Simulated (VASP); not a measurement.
# Be2TeO (P-4m2) in VASP: single point with r2SCAN

Aim: the single point of Be2TeO with r2SCAN.

Everything below comes from runs of VASP 6.6.1. Logs are shortened: lines on timing, memory, paths and dates and some standing lists are left out, and cuts for length are marked.

### 1 The cell of the first run

It takes space group P-4m2 (No. 115, tetragonal). The conventional cell has a = 3.440 Å, b = 3.440 Å, c = 4.598 Å, α = 90.00°, β = 90.00°, γ = 90.00°. Within 2.5 Å of O (site symmetry -4m2) lie 4 Be at 1.85 Å. Within 2.5 Å of Be (site symmetry 2mm) lie 2 O at 1.85 Å and 2 Te at 2.35 Å. Te (site symmetry -4m2) has 4 Be at 2.35 Å within 3.1 Å.

### 2 Single point, r2SCAN

Contents of POSCAR:

```
Be2TeO
1.0
    3.4403065773      0.0000000000      0.0000000000
    0.0000000000      3.4403065773      0.0000000000
    0.0000000000      0.0000000000      4.5979563949
O Be Te
1 2 1
Direct
    0.0000000000      0.0000000000      0.0000000000
    0.0000000000      0.5000000000      0.8493907039
    0.5000000000      0.0000000000      0.1506092961
    0.5000000000      0.5000000000      0.5000000000
```

Contents of INCAR.step1:

```
SYSTEM = Be2TeO
PREC = Accurate
ENCUT = 660
ISMEAR = -1
SIGMA = 0.02
LREAL = .FALSE.
LASPH = .TRUE.
NELM = 120
NBANDS = 16
GGA = PE
ALGO = Normal
EDIFF = 1E-5
LWAVE = .TRUE.
LCHARG = .FALSE.
GGA_COMPAT = .FALSE.
```

Contents of INCAR.step2:

```
SYSTEM = Be2TeO
PREC = Accurate
ENCUT = 660
EDIFF = 1E-6
ISMEAR = -1
SIGMA = 0.02
LREAL = .FALSE.
LASPH = .TRUE.
NELM = 120
ALGO = Normal
ISIF = 2
LWAVE = .FALSE.
LCHARG = .TRUE.
METAGGA = R2SCAN
LMIXTAU = .TRUE.
LELF = .TRUE.
LVHAR = .TRUE.
NBANDS = 16
ISTART = 1
GGA_COMPAT = .FALSE.
```

Contents of KPOINTS:

```
regular mesh
0
G
  6 6 4
  0 0 0
```

Potentials or basis: VASP PAW PBE potentials, release 64 (O, Be, Te).

On the command line:

```sh
$ cat potpaw_PBE.64/O/POTCAR potpaw_PBE.64/Be/POTCAR potpaw_PBE.64/Te/POTCAR > POTCAR
$ cp INCAR.step1 INCAR
$ mpirun -np 1 vasp_std > vasp.out
$ cp INCAR.step2 INCAR
$ mpirun -np 1 vasp_std > vasp.out
```

OUTCAR:

```text
SYSTEM = Be2TeO
   PREC = Accurate
   ENCUT = 660
   EDIFF = 1E-6
   ISMEAR = -1
   LREAL = .FALSE.
   LASPH = .TRUE.
   NELM = 120
   ISIF = 2
   METAGGA = R2SCAN
   ISTART = 1

 ion  position               nearest neighbor table
   1  0.000  0.000  0.000-   2 1.85   3 1.85   2 1.85   3 1.85
   2  0.000  0.500  0.849-   1 1.85   1 1.85   4 2.35   4 2.35
   3  0.500  0.000  0.151-   1 1.85   1 1.85   4 2.35   4 2.35
   4  0.500  0.500  0.500-   2 2.35   3 2.35   3 2.35   2 2.35

  LATTYP: Found a simple tetragonal cell.
 ALAT       =     3.4403065773
 C/A-ratio  =     1.3364961208

  Lattice vectors:

 A1 = (   3.4403065773,   0.0000000000,   0.0000000000)
 A2 = (   0.0000000000,   3.4403065773,   0.0000000000)
 A3 = (   0.0000000000,   0.0000000000,   4.5979563949)

Analysis of symmetry for initial positions (statically):
=====================================================================
 Subroutine PRICEL returns:
 Original cell was already a primitive cell.

 Routine SETGRP: Setting up the symmetry group for a
 simple tetragonal supercell.

 Subroutine GETGRP returns: Found  8 space group operations
 (whereof  8 operations were pure point group operations)
 out of a pool of 16 trial point group operations.

The static configuration has the point symmetry D_2d.

Analysis of symmetry for dynamics (positions and initial velocities):
=====================================================================
 Subroutine PRICEL returns:
 Original cell was already a primitive cell.

 Routine SETGRP: Setting up the symmetry group for a
 simple tetragonal supercell.

 Subroutine GETGRP returns: Found  8 space group operations
 (whereof  8 operations were pure point group operations)
 out of a pool of 16 trial point group operations.

The dynamic configuration has the point symmetry D_2d.

 Subroutine INISYM returns: Found  8 space group operations
 (whereof  8 operations are pure point group operations),
 and found     1 'primitive' translations

----------------------------------------------------------------------------------------

                                     Primitive cell

  volume of cell :      54.4201

  direct lattice vectors                    reciprocal lattice vectors
     3.440306577  0.000000000  0.000000000     0.290671769  0.000000000  0.000000000
     0.000000000  3.440306577  0.000000000     0.000000000  0.290671769  0.000000000
     0.000000000  0.000000000  4.597956395     0.000000000  0.000000000  0.217487926

  length of vectors
     3.440306577  3.440306577  4.597956395     0.290671769  0.290671769  0.217487926

  position of ions in fractional coordinates (direct lattice)
     0.000000000  0.000000000  0.000000000
     0.000000000  0.500000000  0.849390704
     0.500000000  0.000000000  0.150609296
     0.500000000  0.500000000  0.500000000

  ion indices of the primitive-cell ions
   primitive index   ion index
                 1           1
                 2           2
                 3           3
                 4           4

----------------------------------------------------------------------------------------

 KPOINTS: regular mesh

Automatic generation of k-mesh.
 Grid dimensions read from file:
 generate k-points for:    6    6    4

 Generating k-lattice:

  Cartesian coordinates                     Fractional coordinates (reciprocal lattice)
     0.048445295  0.000000000  0.000000000     0.166666667  0.000000000  0.000000000
     0.000000000  0.048445295  0.000000000     0.000000000  0.166666667  0.000000000
     0.000000000  0.000000000  0.054371981     0.000000000  0.000000000  0.250000000

  Length of vectors
     0.048445295  0.048445295  0.054371981

  Shift w.r.t. Gamma in fractional coordinates (k-lattice)
     0.000000000  0.000000000  0.000000000

 Subroutine IBZKPT returns following result:
 ===========================================

 Found     30 irreducible k-points:

 Following reciprocal coordinates:
            Coordinates               Weight
  0.000000  0.000000  0.000000      1.000000
  0.166667  0.000000  0.000000      4.000000
  0.333333  0.000000  0.000000      4.000000
  0.500000  0.000000  0.000000      2.000000
  0.166667  0.166667  0.000000      4.000000
  0.333333  0.166667  0.000000      8.000000
[... 16 lines left out ...]
  0.333333  0.000000  0.500000      4.000000
  0.500000  0.000000  0.500000      2.000000
 [... further k-points ...]
   k-points           NKPTS =     30   k-points in BZ     NKDIM =     30   number of bands    NBANDS=     16
   number of dos      NEDOS =    301   number of ions     NIONS =      4
   total plane-waves  NPLWV =  36000
   dimension x,y,z NGX =    30 NGY =   30 NGZ =   40
   dimension x,y,z NGXF=    60 NGYF=   60 NGZF=   80
   ions per type =               1   2   1
   NGX,Y,Z   is equivalent  to a cutoff of  14.50, 14.50, 14.46 a.u.
   NGXF,Y,Z  is equivalent  to a cutoff of  28.99, 28.99, 28.93 a.u.
 SYSTEM =  Be2TeO
   PREC   = accura    normal or accurate (medium, high low for compatibility)
   ISTART =      1    job   : 0-new  1-cont  2-samecut
   ICHARG =      0    charge: 1-file 2-atom 10-const
   ISPIN  =      1    spin polarized calculation?
   LNONCOLLINEAR =      F non collinear calculations
   LSORBIT =      F    spin-orbit coupling
   LASPH  =      T    aspherical Exc in radial PAW
   ENCUT  =  660.0 eV  48.51 Ry    6.96 a.u.   7.21  7.21  9.63*2*pi/ulx,y,z
   NELM   =    120;   NELMIN=  2; NELMDL=  0     # of ELM steps
   EDIFF  = 0.1E-05   stopping-criterion for ELM
   LREAL  =      F    real-space projection
   EDIFFG = 0.1E-04   stopping-criterion for IOM
   NSW    =      0    number of steps for IOM
   IBRION =     -1    ionic relax: 0-MD 1-quasi-New 2-CG
   NFREE  =      0    steps in history (QN), initial steepest desc. (CG)
   ISIF   =      2    stress and relaxation
   ISYM   =      2    0-nonsym 1-usesym 2-fastsym
   POTIM  = 0.5000    time-step for ionic-motion
   TEBEG  =    0.0;   TEEND  =   0.0 temperature during run
   PSTRESS=    0.0 pullay stress
   NELECT =      16.0000    total number of electrons
   NUPDOWN=      -1.0000    fix difference up-down
   EMIN   =  10.00;   EMAX   =-10.00  energy-range for DOS
   EFERMI =   0.00;   METHOD = LEGACY
   ISMEAR =    -1;   SIGMA  =   0.02  broadening in eV -4-tet -1-fermi 0-gaus
   EFERMI_NEDOS =   21; number of points for ismear=-14 and -15
   IALGO  =     38    algorithm
   IMIX   =      4    mixing-type and parameters
     AMIX     =   0.40;   BMIX     =  1.00
     AMIX_MAG =   1.60;   BMIX_MAG =  1.00
  volume/ion in A,a.u.               =      13.61        91.81
  Fermi-wavevector in a.u.,A,eV,Ry     =   1.088584  2.057125 16.123097  1.185014
  Thomas-Fermi vector in A             =   2.224768
   LORBIT       =      0    0 simple, 1 ext, 2 COOP (PROOUT), +10 PAW based schemes
   METAGGA = R2SCAN    functional components
   LHFCALC =     F    Hartree Fock is set to
   AEXX    =    0.0000 exact exchange contribution
   IVDW    =     0    specifies the selected vdW correction
   LEPSILON=     F    determine dielectric tensor
   LRPA    =     F    only Hartree local field effects (RPA)
 non-spin polarized calculation
  energy-cutoff  :      660.00
  volume of cell :       54.42
 maximum number of plane-waves:      2126
 NGX is ok and might be reduce to    30
   NGX = 15   NGY = 15   NGZ = 19

 number of electron      15.9999996 magnetization

 Free energy of the ion-electron system (eV)
  ---------------------------------------------------
  ext. energy  EPLUGINS =         0.00000000
  ---------------------------------------------------
  free energy    TOTEN  =       -43.92895571 eV

  energy without entropy =      -43.92830604  energy(sigma->0) =      -43.92863087

 E-fermi :   7.1461     XC(G=0): -10.4785

 val. band max:        7.0059170435   @ k =   0.3333   0.0000   0.5000
 cond. band min:       7.1679838134   @ k =   0.1667   0.0000   0.0000
 fundamental gap:      0.1620667698
 Fermi energy:         7.1460929717

 k-point     1 :       0.0000    0.0000    0.0000
  band No.  band energies     occupation
      1     -14.0103      2.00000
      2      -6.4287      2.00000
      3       0.1088      2.00000
      4       0.6349      2.00000
      5       0.6349      2.00000
      6       4.7420      2.00000
[... 8 lines left out ...]
     15      16.0373      0.00000
     16      17.4318      0.00000

 k-point     2 :       0.1667    0.0000    0.0000
  band No.  band energies     occupation
      1     -13.9733      2.00000
      2      -6.2638      2.00000
      3       0.2932      2.00000
      4       0.3765      2.00000
      5       0.7382      2.00000
      6       4.3993      2.00000
[... 8 lines left out ...]
     15      16.2719      0.00000
     16      17.2075      0.00000

 k-point     3 :       0.3333    0.0000    0.0000
  band No.  band energies     occupation
      1     -13.8977      2.00000
      2      -5.8935      2.00000
      3      -0.0125      2.00000
      4       0.9542      2.00000
      5       0.9598      2.00000
      6       2.4391      2.00000
[... 8 lines left out ...]
     15      16.5539      0.00000
     16      17.7176      0.00000

 k-point     4 :       0.5000    0.0000    0.0000
  band No.  band energies     occupation
      1     -13.8591      2.00000
      2      -5.6832      2.00000
      3       0.2165      2.00000
      4       0.8253      2.00000
      5       1.0793      2.00000
      6       1.7952      2.00000
[... 8 lines left out ...]
     15      16.4241      0.00000
     16      16.4675      0.00000
[... 324 lines left out ...]
 k-point    22 :       0.1667    0.0000    0.5000
  band No.  band energies     occupation
      1     -13.9367      2.00000
      2      -6.3771      2.00000
      3      -0.4021      2.00000
      4       0.8585      2.00000
      5       2.1028      2.00000
      6       2.1172      2.00000
[... 8 lines left out ...]
     15      15.2780      0.00000
     16      17.6807      0.00000

 k-point    23 :       0.3333    0.0000    0.5000
  band No.  band energies     occupation
      1     -13.8749      2.00000
      2      -5.6922      2.00000
      3      -1.2996      2.00000
      4       0.5833      2.00000
      5       1.0145      2.00000
      6       3.2938      2.00000
[... 8 lines left out ...]
     15      15.7109      0.00000
     16      17.4710      0.00000

 k-point    24 :       0.5000    0.0000    0.5000
  band No.  band energies     occupation
      1     -13.8433      2.00000
      2      -5.2125      2.00000
      3      -1.6287      2.00000
      4      -0.3890      2.00000
      5       1.0967      2.00000
      6       3.8236      2.00000
[... 8 lines left out ...]
     15      15.8126      0.00000
     16      17.8741      0.00000

 [... further k-points ...]

------------------------ aborting loop because EDIFF is reached ----------------------------------------

  FORCE on cell =-STRESS in cart. coord.  units (eV):
  Direction    XX          YY          ZZ          XY          YZ          ZX
  --------------------------------------------------------------------------------------
  -------------------------------------------------------------------------------------
  Total        0.0172750      0.0172750      0.1520237      0.0000000      0.0000000     -0.0000000
  in kB        0.5085926      0.5085926      4.4757184      0.0000000      0.0000000     -0.0000000
  external PRESSURE =       1.8309679 kB  Pullay stress =       0.0000000 kB

 VOLUME and BASIS-vectors are now :
 -----------------------------------------------------------------------------
  energy-cutoff  :      660.00
  volume of cell :       54.42
      direct lattice vectors                 reciprocal lattice vectors
     3.440306577  0.000000000  0.000000000     0.290671769  0.000000000  0.000000000
     0.000000000  3.440306577  0.000000000     0.000000000  0.290671769  0.000000000
     0.000000000  0.000000000  4.597956395     0.000000000  0.000000000  0.217487926

 POSITION                                       TOTAL-FORCE (eV/Angst)
 -----------------------------------------------------------------------------------
      0.00000      0.00000      0.00000         0.000000      0.000000      0.000000
      0.00000      1.72015      3.90546         0.000000      0.000000      0.034877
      1.72015      0.00000      0.69249         0.000000      0.000000     -0.034877
      1.72015      1.72015      2.29898         0.000000     -0.000000      0.000000
 -----------------------------------------------------------------------------------
    total drift:                                0.000000     -0.000000     -0.000000

  FREE ENERGIE OF THE ION-ELECTRON SYSTEM (eV)
  ---------------------------------------------------
  free  energy   TOTEN  =       -43.9289557057 eV

  energy  without entropy=      -43.9283060381  energy(sigma->0) =      -43.92863087
```

It took 2.4 min on 1 thread of Intel Xeon 8481C, shared host; peak memory 0.21 GiB.

Results:

```
Free energy            : -43.9290 eV
Pressure               : 0.2 GPa
Largest force          : 0.035 eV/Å
Band gap on the k mesh : zero (bands 8 and 9 overlap by 0.50 eV)
```

Forces on the atoms (eV/Å):
```
O    0.000  0.000  0.000
Be   0.000  0.000  0.035
Be   0.000  0.000 -0.035
Te   0.000  0.000  0.000
```

Caveat: semilocal functionals underestimate gaps, and a narrow one can read as zero; the PAW data sets were made with another functional, which shifts forces and pressure a little; spin-orbit coupling is left out, which moves the levels of the heavy elements.

The gap in the log of VASP goes by the Fermi energy; the results here count the filled bands.